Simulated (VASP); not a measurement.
Runs of VASP 6.6.1 on EuMo. It takes space group Pm-3m (No. 221, cubic). The conventional cell has a = 3.531 Å, b = 3.531 Å, c = 3.531 Å, α = 90.00°, β = 90.00°, γ = 90.00°. Around Eu (site symmetry m-3m) lie 8 Mo at 3.06 Å. Mo (site symmetry m-3m) is surrounded by 8 Eu at 3.06 Å. The cell was built by a generator and needn't be a form met in nature.

| level | other keys | gap on the mesh (eV) | pressure (GPa) | moment (μB) | relaxed volume (Å³/atom) |
| --- | --- | --- | --- | --- | --- |
| LDA | IMIX = 1; AMIX = 0.1; NBANDS = 40 | none | -0.1 | 6.14 | 19.54 |
| LDA | - | none | 0.0 | 6.14 | 19.54 |
| rev-vdW-DF2 | - | none | 0.0 | 5.86 | (a) |
| revPBE | - | none | 0.1 | 4.00 | 24.39 |
| PBE | - | none | 0.0 | (b) | 21.95 |
| BLYP | - | none | 0.0 | 4.37 | 24.74 |
| RPBE | - | none | 0.1 | 3.93 | 24.87 |
| PW91 | - | none | 0.0 | 5.74 | 21.79 |

Alike in all rows: task relaxation of cell and atoms; potentials or basis VASP PAW PBE potentials, release 64 (Eu, Mo_sv); spin collinear, ferromagnetic start; cell relaxed; k mesh 6 × 6 × 6; cutoff (eV) 600; smearing fermi-dirac 0.05 eV.

**Question.** Estimate the missing entries.

**Answer.** (a) 20.98; (b) 5.48.

Caveats: spin-orbit coupling is left out, which moves the levels of the heavy elements; without U or exact exchange the f levels are misplaced, which can close gaps and shift moments and volumes; the PAW data sets were made with another functional, which shifts forces and pressure a little (some runs).

A k mesh can miss the band edges, and the runs leave out spin-orbit coupling on Eu, Mo.

A gap of «none» marks a metal or a gap under the smearing width.

Wall-clock times with 2 atoms in the input: PBE cell relaxation, 1.9 min; RPBE cell relaxation, 3.4 min; PW91 cell relaxation, 4.9 min; BLYP cell relaxation, 5 min; rev-vdW-DF2 cell relaxation, 6 min; revPBE cell relaxation, 7 min; LDA cell relaxation (2 runs), 3.6 to 12 min each. They ran on one MPI rank of AMD EPYC 9R45 (Zen 5). Launch command: `mpirun -np 1 vasp_std > vasp.out`. This isn't a like-for-like benchmark. The hosts were shared, so the times are rough.
